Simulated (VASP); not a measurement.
Level of theory: PBEsol GGA, VASP's PBE PAW potentials (set 64) (plane waves; VASP).

Input for VASP

### KPOINTS
```
Automatic
0
Gamma
14 14 14
```

**POSCAR**
```
NbC
1.0
  0.0000000000   2.1786773861   2.1786773861
  2.1786773861   0.0000000000   2.1786773861
  2.1786773861   2.1786773861   0.0000000000
Nb C
1 1
Cartesian
  0.0000000000   0.0000000000   0.0000000000
  2.1786773861   2.1786773861   2.1786773861
```

### INCAR
```
ALGO = Normal
EDIFF = 1E-7
ENCUT = 520
GGA = PS
ISIF = 2
ISMEAR = 1
LASPH = .TRUE.
LCHARG = .FALSE.
LMAXMIX = 4
LREAL = .FALSE.
LWAVE = .FALSE.
NELM = 100
PREC = Accurate
SIGMA = 0.1
SYSTEM = NbC
```

POTCAR, in this order: Nb_sv C (PBE.64 set). Program: vasp_std.

The resulting files:

OSZICAR:
```
       N       E                     dE             d eps       ncg     rms          rms(c)
DAV:   1     0.150561711493E+03    0.15056E+03   -0.92820E+03  2504   0.143E+03
DAV:   2    -0.155756537091E+02   -0.16614E+03   -0.15891E+03  2812   0.502E+02
DAV:   3    -0.247421665419E+02   -0.91665E+01   -0.87903E+01  3560   0.954E+01
DAV:   4    -0.252858298857E+02   -0.54366E+00   -0.53911E+00  3656   0.235E+01
DAV:   5    -0.253153233180E+02   -0.29493E-01   -0.29403E-01  3920   0.436E+00    0.143E+01
DAV:   6    -0.218492057174E+02    0.34661E+01   -0.16610E+01  3852   0.377E+01    0.421E+00
DAV:   7    -0.217752095703E+02    0.73996E-01   -0.49098E-01  3144   0.786E+00    0.265E+00
DAV:   8    -0.217711742461E+02    0.40353E-02   -0.10682E-01  3096   0.322E+00    0.496E-01
DAV:   9    -0.217694350957E+02    0.17392E-02   -0.27426E-02  3712   0.114E+00    0.308E-01
DAV:  10    -0.217693670389E+02    0.68057E-04   -0.16274E-03  3304   0.524E-01    0.805E-02
DAV:  11    -0.217692844450E+02    0.82594E-04   -0.51108E-04  3512   0.171E-01    0.272E-02
DAV:  12    -0.217692840121E+02    0.43283E-06   -0.27307E-05  3788   0.802E-02    0.828E-03
DAV:  13    -0.217692831226E+02    0.88949E-06   -0.74688E-06  3932   0.265E-02    0.388E-03
DAV:  14    -0.217692829878E+02    0.13482E-06   -0.11257E-06  4000   0.169E-02    0.136E-03
DAV:  15    -0.217692829956E+02   -0.77900E-08   -0.47669E-08  1672   0.370E-03
   1 F= -.21769283E+02 E0= -.21768966E+02  d E =-.949912E-03
```

OUTCAR:
```
------------------------ aborting loop because EDIFF is reached ----------------------------------------
  FORCE on cell =-STRESS in cart. coord.  units (eV):
  Direction    XX          YY          ZZ          XY          YZ          ZX
  --------------------------------------------------------------------------------------
  Total        2.9108852      2.9108852      2.9108852      0.0000000     -0.0000000      0.0000000
  in kB      225.4897927    225.4897927    225.4897927      0.0000000     -0.0000000      0.0000000
  external PRESSURE =     225.4897927 kB  Pullay stress =       0.0000000 kB
  volume of cell :       20.68
      direct lattice vectors                 reciprocal lattice vectors
     0.000000000  2.178677386  2.178677386    -0.229497035  0.229497035  0.229497035
     2.178677386  0.000000000  2.178677386     0.229497035 -0.229497035  0.229497035
     2.178677386  2.178677386  0.000000000     0.229497035  0.229497035 -0.229497035
  FREE ENERGIE OF THE ION-ELECTRON SYSTEM (eV)
  ---------------------------------------------------
  free  energy   TOTEN  =       -21.7692829956 eV

  energy  without entropy=      -21.7683330839  energy(sigma->0) =      -21.76896636
```
(Selected blocks of OUTCAR.)

OUTCAR:
```
 val. band max:       13.5845334733   @ k =   0.1429   0.0714   0.0000

 cond. band min:      13.6948737727   @ k =  -0.2143   0.2143   0.0714


 Fermi energy:        13.6931162987

 k-point     1 :       0.0000    0.0000    0.0000
  band No.  band energies     occupation
      1     -41.8903      2.00000
      2     -17.5577      2.00000
      3     -17.5577      2.00000
      4     -17.5577      2.00000
      5      -0.2122      2.00000
      6      12.1414      2.00000
      7      12.1414      2.00000
      8      12.1414      2.00000
      9      13.3422      2.00001
     10      13.3422      2.00001
     11      13.3422      2.00001
     12      14.0311     -0.00002

 k-point     2 :       0.0714    0.0000    0.0000
  band No.  band energies     occupation
      1     -41.8829      2.00000
      2     -17.6179      2.00000
      3     -17.5630      2.00000
      4     -17.5630      2.00000
      5      -0.0649      2.00000
      6      11.5341      2.00000
      7      11.8860      2.00000
      8      11.8860      2.00000
      9      12.6877      2.00000
     10      12.6877      2.00000
     11      13.6964      0.94418
     12      15.2265     -0.00000

 k-point     3 :       0.1429    0.0000    0.0000
  band No.  band energies     occupation
      1     -41.8619      2.00000
      2     -17.7835      2.00000
      3     -17.5778      2.00000
      4     -17.5778      2.00000
      5       0.3572      2.00000
      6      10.4334      2.00000
      7      10.8746      2.00000
      8      10.8746      2.00000
      9      12.9060      2.00000
     10      12.9060      2.00000
     11      14.1605     -0.00000
     12      16.8554      0.00000

 k-point     4 :       0.2143    0.0000    0.0000
  band No.  band energies     occupation
      1     -41.8314      2.00000
      2     -18.0156      2.00000
      3     -17.5991      2.00000
      4     -17.5991      2.00000
      5       1.0004      2.00000
      6       9.2411      2.00000
...
```

The compound is NbC in the rock salt structure. This cell is one point of a volume scan, at 0.94 of the reference volume. The electron count is odd and the run is not spin-polarised, which forces a metal.
